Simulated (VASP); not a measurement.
OSZICAR of a VASP run on Lu (hcp):

**OSZICAR**
```
...
       N       E                     dE             d eps       ncg     rms          rms(c)
DAV:   1    -0.982802315872E+01   -0.82551E-01   -0.34309E+00  2448   0.458E+01    0.186E+00
DAV:   2    -0.977574155666E+01    0.52282E-01   -0.14760E-01  2511   0.592E+00    0.888E-01
DAV:   3    -0.974615730642E+01    0.29584E-01   -0.38781E-02  2581   0.416E+00    0.382E-01
DAV:   4    -0.974526784175E+01    0.88946E-03   -0.54963E-03  2718   0.125E+00    0.243E-01
DAV:   5    -0.974529784298E+01   -0.30001E-04   -0.40650E-04  2960   0.371E-01    0.190E-02
DAV:   6    -0.974529199305E+01    0.58499E-05   -0.21435E-05  2912   0.705E-02    0.478E-03
DAV:   7    -0.974529050643E+01    0.14866E-05   -0.19783E-06  2774   0.212E-02    0.177E-03
DAV:   8    -0.974529037276E+01    0.13366E-06   -0.95875E-08  1257   0.838E-03    0.106E-03
DAV:   9    -0.974529031202E+01    0.60741E-07   -0.29928E-08  1097   0.651E-03
   7 F= -.97452903E+01 E0= -.97457172E+01  d E =0.128069E-02
       N       E                     dE             d eps       ncg     rms          rms(c)
DAV:   1    -0.977505969023E+01   -0.29769E-01   -0.11641E+00  9506   0.238E+01    0.105E+00
DAV:   2    -0.975765290154E+01    0.17407E-01   -0.51209E-02 10627   0.383E+00    0.517E-01
DAV:   3    -0.974802953902E+01    0.96234E-02   -0.11649E-02 10918   0.218E+00    0.250E-01
DAV:   4    -0.974755133027E+01    0.47821E-03   -0.19921E-03 10741   0.737E-01    0.154E-01
DAV:   5    -0.974755008548E+01    0.12448E-05   -0.15969E-04 12199   0.246E-01    0.175E-02
DAV:   6    -0.974754915392E+01    0.93156E-06   -0.66874E-06 12161   0.453E-02    0.334E-03
DAV:   7    -0.974754933540E+01   -0.18149E-06   -0.16396E-07  6531   0.158E-02    0.109E-03
DAV:   8    -0.974754942522E+01   -0.89813E-07   -0.12113E-07  4573   0.929E-03
   8 F= -.97475494E+01 E0= -.97481703E+01  d E =0.186248E-02
       N       E                     dE             d eps       ncg     rms          rms(c)
DAV:   1    -0.977536997171E+01   -0.27821E-01   -0.68260E-01  9973   0.114E+01    0.890E-01
DAV:   2    -0.975631116273E+01    0.19059E-01   -0.28183E-02 10801   0.261E+00    0.477E-01
DAV:   3    -0.974758286018E+01    0.87283E-02   -0.11768E-02 12254   0.147E+00    0.271E-01
DAV:   4    -0.974757240872E+01    0.10451E-04   -0.11669E-03 11099   0.455E-01    0.631E-02
DAV:   5    -0.974754967142E+01    0.22737E-04   -0.63075E-05 12627   0.103E-01    0.121E-02
DAV:   6    -0.974754942225E+01    0.24917E-06   -0.66359E-06 11349   0.772E-02    0.371E-03
DAV:   7    -0.974754942236E+01   -0.10550E-09   -0.10144E-07  6737   0.746E-03
   9 F= -.97475494E+01 E0= -.97481703E+01  d E =0.186255E-02
       N       E                     dE             d eps       ncg     rms          rms(c)
DAV:   1    -0.975176378980E+01   -0.42144E-02   -0.61340E-01  8073   0.122E+01    0.565E-01
DAV:   2    -0.974736068804E+01    0.44031E-02   -0.19315E-02  8954   0.197E+00    0.331E-01
DAV:   3    -0.974628405654E+01    0.10766E-02   -0.54861E-03 10550   0.104E+00    0.132E-01
DAV:   4    -0.974711428557E+01   -0.83023E-03   -0.73067E-04  9384   0.278E-01    0.541E-02
DAV:   5    -0.974753911944E+01   -0.42483E-03   -0.61253E-05 10582   0.119E-01    0.886E-03
DAV:   6    -0.974758671011E+01   -0.47591E-04   -0.43056E-06  9008   0.214E-02    0.329E-03
DAV:   7    -0.974760140172E+01   -0.14692E-04   -0.10530E-07  5175   0.928E-03    0.325E-04
DAV:   8    -0.974760121454E+01    0.18718E-06   -0.39028E-08  4227   0.763E-03    0.268E-04
DAV:   9    -0.974760137684E+01   -0.16230E-06   -0.27074E-08  3932   0.833E-03    0.153E-04
DAV:  10    -0.974760161342E+01   -0.23658E-06   -0.24702E-08  3767   0.557E-03    0.693E-05
DAV:  11    -0.974760161396E+01   -0.53933E-09   -0.16626E-08  3722   0.671E-03
  10 F= -.97476016E+01 E0= -.97482146E+01  d E =0.183905E-02
       N       E                     dE             d eps       ncg     rms          rms(c)
DAV:   1    -0.977285595709E+01   -0.25254E-01   -0.67887E-01  8290   0.109E+01    0.828E-01
DAV:   2    -0.975591988924E+01    0.16936E-01   -0.25105E-02  8973   0.238E+00    0.476E-01
DAV:   3    -0.974754632766E+01    0.83736E-02   -0.10557E-02 10159   0.136E+00    0.216E-01
DAV:   4    -0.974761061258E+01   -0.64285E-04   -0.10074E-03  8653   0.300E-01    0.606E-02
DAV:   5    -0.974760150895E+01    0.91036E-05   -0.41378E-05 10395   0.107E-01    0.527E-03
DAV:   6    -0.974760161233E+01   -0.10339E-06   -0.29253E-06  8947   0.168E-02    0.337E-03
DAV:   7    -0.974760159988E+01    0.12449E-07   -0.31027E-08  4851   0.572E-03
  11 F= -.97476016E+01 E0= -.97482146E+01  d E =0.183901E-02
       N       E                     dE             d eps       ncg     rms          rms(c)
DAV:   1    -0.975645444026E+01   -0.88528E-02   -0.48178E-01  8222   0.968E+00    0.565E-01
DAV:   2    -0.975035062826E+01    0.61038E-02   -0.16690E-02  8808   0.187E+00    0.329E-01
DAV:   3    -0.974718414427E+01    0.31665E-02   -0.53719E-03 10451   0.979E-01    0.116E-01
DAV:   4    -0.974743512375E+01   -0.25098E-03   -0.64458E-04  8630   0.251E-01    0.441E-02
DAV:   5    -0.974758415592E+01   -0.14903E-03   -0.58102E-05 10275   0.124E-01    0.699E-03
DAV:   6    -0.974759958525E+01   -0.15429E-04   -0.35488E-06  8301   0.168E-02    0.208E-03
DAV:   7    -0.974760270206E+01   -0.31168E-05   -0.91581E-08  4862   0.707E-03    0.273E-04
DAV:   8    -0.974760288728E+01   -0.18522E-06   -0.27523E-08  4267   0.895E-03    0.195E-04
DAV:   9    -0.974760297503E+01   -0.87742E-07   -0.19333E-08  3857   0.477E-03
  12 F= -.97476030E+01 E0= -.97482204E+01  d E =0.185223E-02
       N       E                     dE             d eps       ncg     rms          rms(c)
DAV:   1    -0.977277105829E+01   -0.25168E-01   -0.71438E-01  8487   0.116E+01    0.850E-01
DAV:   2    -0.975593746245E+01    0.16834E-01   -0.25619E-02  9012   0.238E+00    0.472E-01
DAV:   3    -0.974756832789E+01    0.83691E-02   -0.10250E-02 10246   0.133E+00    0.209E-01
DAV:   4    -0.974761026470E+01   -0.41937E-04   -0.99350E-04  8565   0.302E-01    0.672E-02
DAV:   5    -0.974760293660E+01    0.73281E-05   -0.45970E-05 10459   0.116E-01    0.462E-03
DAV:   6    -0.974760310248E+01   -0.16588E-06   -0.26636E-06  8385   0.148E-02    0.325E-03
DAV:   7    -0.974760308308E+01    0.19397E-07   -0.41567E-08  4885   0.541E-03
  13 F= -.97476031E+01 E0= -.97482205E+01  d E =0.185218E-02
       N       E                     dE             d eps       ncg     rms          rms(c)
DAV:   1    -0.974860613966E+01   -0.10030E-02   -0.73722E-01  9505   0.228E+01    0.373E-01
DAV:   2    -0.975015005105E+01   -0.15439E-02   -0.48041E-02 10704   0.225E+00    0.227E-01
DAV:   3    -0.974866034893E+01    0.14897E-02   -0.29117E-03 12435   0.105E+00    0.566E-02
DAV:   4    -0.974885647643E+01   -0.19613E-03   -0.51033E-04 11504   0.256E-01    0.141E-02
DAV:   5    -0.974888278682E+01   -0.26310E-04   -0.43920E-05 11643   0.153E-01    0.404E-03
DAV:   6    -0.974888912341E+01   -0.63366E-05   -0.90840E-07 10472   0.127E-02    0.646E-04
DAV:   7    -0.974889041484E+01   -0.12914E-05   -0.22245E-08  5752   0.557E-03    0.339E-04
DAV:   8    -0.974889071731E+01   -0.30247E-06   -0.13404E-08  4442   0.451E-03    0.930E-05
DAV:   9    -0.974889074573E+01   -0.28416E-07   -0.85288E-09  4137   0.416E-03
  14 F= -.97488907E+01 E0= -.97495578E+01  d E =0.200118E-02
       N       E                     dE             d eps       ncg     rms          rms(c)
DAV:   1    -0.974045079597E+01    0.84399E-02   -0.11239E+00  8453   0.306E+01    0.145E-01
DAV:   2    -0.974872348515E+01   -0.82727E-02   -0.82892E-02 10162   0.400E+00    0.648E-02
DAV:   3    -0.974889188507E+01   -0.16840E-03   -0.18294E-03 11403   0.675E-01    0.457E-02
DAV:   4    -0.974889084875E+01    0.10363E-05   -0.66561E-05 11547   0.312E-01    0.880E-03
DAV:   5    -0.974889085247E+01   -0.37198E-08   -0.28871E-06 10487   0.362E-02    0.212E-03
DAV:   6    -0.974889076758E+01    0.84886E-07   -0.15397E-07  6439   0.214E-02
  15 F= -.97488908E+01 E0= -.97495578E+01  d E =0.200119E-02
       N       E                     dE             d eps       ncg     rms          rms(c)
DAV:   1    -0.974229495100E+01    0.65959E-02   -0.94279E-01  2953   0.293E+01    0.265E-01
DAV:   2    -0.974840645854E+01   -0.61115E-02   -0.64595E-02  3607   0.409E+00    0.672E-02
DAV:   3    -0.974849741884E+01   -0.90960E-04   -0.12026E-03  3961   0.599E-01    0.191E-02
DAV:   4    -0.974850278851E+01   -0.53697E-05   -0.35311E-05  3330   0.656E-02    0.106E-02
DAV:   5    -0.974850662545E+01   -0.38369E-05   -0.21830E-06  3891   0.390E-02    0.136E-03
DAV:   6    -0.974850765899E+01   -0.10335E-05   -0.12581E-07  2529   0.813E-03    0.599E-04
DAV:   7    -0.974850852819E+01   -0.86920E-06   -0.16068E-08  2022   0.714E-03    0.100E-04
DAV:   8    -0.974850870689E+01   -0.17869E-06   -0.15241E-08  1887   0.372E-03    0.394E-05
DAV:   9    -0.974850874785E+01   -0.40968E-07   -0.86749E-09  1767   0.559E-03
  16 F= -.97485087E+01 E0= -.97491782E+01  d E =0.200835E-02
       N       E                     dE             d eps       ncg     rms          rms(c)
DAV:   1    -0.974049854437E+01    0.80102E-02   -0.16533E+00  3134   0.387E+01    0.494E-01
DAV:   2    -0.974841767854E+01   -0.79191E-02   -0.95735E-02  3651   0.407E+00    0.115E-01
DAV:   3    -0.974850288884E+01   -0.85210E-04   -0.14506E-03  3593   0.597E-01    0.245E-02
DAV:   4    -0.974850846429E+01   -0.55754E-05   -0.67163E-05  3459   0.121E-01    0.139E-02
DAV:   5    -0.974850883495E+01   -0.37066E-06   -0.36649E-06  3850   0.271E-02    0.195E-03
DAV:   6    -0.974850881905E+01    0.15891E-07   -0.24594E-07  2659   0.103E-02
  17 F= -.97485088E+01 E0= -.97491783E+01  d E =0.200839E-02
```

Task: Which electronic solver shows in the log?

Result: It is blocked Davidson (ALGO = Normal, or the opening steps of other solvers). The INCAR had ALGO = Normal.

Task: Can the final energy be trusted as converged?

Result: The calculation finished and met its thresholds. But it is a finite-difference run for elastic constants (IBRION = 6), so each F line belongs to one displaced or strained cell, and the last energy is that of a cell with one atom displaced, not of the relaxed crystal. It stopped with EDIFF = 1E-7, NELM = 100 (PBEsol GGA, plane waves, VASP's PBE PAW potentials (set 64), with the 4f electrons frozen in the core).

The compound is Lu in the hcp structure. It was relaxed first, which changed the volume by -6 %.
